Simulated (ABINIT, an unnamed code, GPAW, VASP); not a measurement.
**One structure in several programs: Na2S (P1, 3 atoms in the cell)**

Self-consistent single point, at a second geometry (atoms moved at random). First geometry:

```xyz
3
Lattice="0.0000 3.3321 3.3321 3.3321 0.0000 3.3321 3.3321 3.3321 0.0000" Properties=species:S:1:pos:R:3 pbc="T T T"
Na     1.6661     1.6661     1.6661
Na     4.9982     4.9982     4.9982
S      0.0000     0.0000     0.0000
```

Second geometry:
```xyz
3
Lattice="0.0000 3.3321 3.3321 3.3321 0.0000 3.3321 3.3321 3.3321 0.0000" Properties=species:S:1:pos:R:3 pbc="T T T"
Na     1.6364     1.6721     1.6753
Na     5.0256     4.9851     4.9867
S      0.0022     0.0070     0.0023
```

Shared settings, as the unnamed code writes them: kpoints.mp_grid.grid = 6 6 6; scf.occupations.method = fermi_dirac; scf.occupations.width = 0.02 eV. Potentials and cutoffs stand in the table.

| code | model | ΔF from the first geometry (meV/atom) | pressure (GPa) | largest force (eV/Å) | gap on the mesh (eV) | cutoff |
|---|---|---|---|---|---|---|
| GPAW | PBE, GPAW PAW datasets PBE (gpaw-data 1.0.1) | 0.9 | -1.13 | 0.085 | 2.296 | 800 eV |
| ABINIT | PBE, norm-conserving pseudopotentials (PseudoDojo nc-sr-05 PBE standard) | 0.9 | -1.08 | 0.082 | 2.286 | 44 Ha |
| VASP | PBE, VASP's PBE PAW potentials (set 64) | 0.9 | -1.19 | 0.086 | 2.285 | 300 eV |
| unnamed code | PBE, default PAW files | 0.9 | -1.11 | 0.085 | 2.289 | default |

Size of the force on each atom (eV/Å): Sizes of forces hide their directions.

```
code      Na1    Na2     S3
------  -----  -----  -----
GPAW    0.080  0.085  0.025
ABINIT  0.075  0.082  0.027
VASP    0.082  0.086  0.027
unnamed  0.080  0.085  0.027
```

Gaps are read on the mesh.

The spread over the programs that give each value: ΔF from the first geometry within 0.0 meV/atom; pressure within 0.11 GPa; largest force within 0.004 eV/Å; gap on the mesh within 0.011 eV.

The unnamed code's pressure is given at a fixed set of plane waves, as the other plane-wave codes print theirs.

VASP's run is marked for a possible Pulay error in its stress at this cutoff; no cutoff test was made.

The starting cell has typed, rounded lattice constants, without a prior relaxation at this level. Its lattice was rescaled by a random factor within 2.5 % of one. For this run, on top of that: atoms moved at random.

Left out of this page: Quantum ESPRESSO, FLEUR and SIESTA (not drawn, or without a comparable value); CP2K (unsound by tests on forces, stress, charge or solver warnings).

Keys are those of the unnamed code.
